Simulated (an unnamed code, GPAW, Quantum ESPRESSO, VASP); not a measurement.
**Code comparison for In (I4/mmm, 1 atom in the cell)**

Self-consistent single point.

```xyz
1
Lattice="-1.6250 1.6250 2.4750 1.6250 -1.6250 2.4750 1.6250 1.6250 -2.4750" Properties=species:S:1:pos:R:3 pbc="T T T"
In     0.0000     0.0000     0.0000
```

Shared settings, as the unnamed code writes them: kpoints.mp_grid.grid = 8 8 8; scf.occupations.method = fermi_dirac; scf.occupations.width = 0.1 eV. Potentials and cutoffs stand in the table.

| code | model | pressure (GPa) | cutoff |
|---|---|---|---|
| unnamed code | PBE, default PAW files | 1.95 | 420 eV |
| VASP | PBE, VASP's PBE PAW potentials (set 64) | 1.48 | 300 eV |
| GPAW | PBE, GPAW PAW datasets PBE (gpaw-data 1.0.1) | 1.63 | 600 eV |
| Quantum ESPRESSO | PBE, PSlibrary ultrasoft (PBE) pseudopotentials | 0.35 | 50 Ry |

The spread over the programs that give each value: pressure within 1.60 GPa.

The unnamed code's pressure is given at a fixed set of plane waves, as the other plane-wave codes print theirs; with its correction for the finite basis it is 1.99 GPa. In the pressure, Quantum ESPRESSO (by 1.20) lies more than 1 GPa from the median of the plane-wave programs.

On the base mesh (15 15 15) the same programs gave: Quantum ESPRESSO pressure 0.39 GPa; GPAW pressure 1.66 GPa; the unnamed code pressure 1.98 GPa; VASP pressure 1.51 GPa.

VASP's run is marked for a possible Pulay error in its stress at this cutoff; no cutoff test was made.

The starting cell has typed, rounded lattice constants, without a prior relaxation at this level.

Left out of this page: ABINIT, Elk, FLEUR and SIESTA (not drawn, or without a comparable value).

Keys are those of the unnamed code.
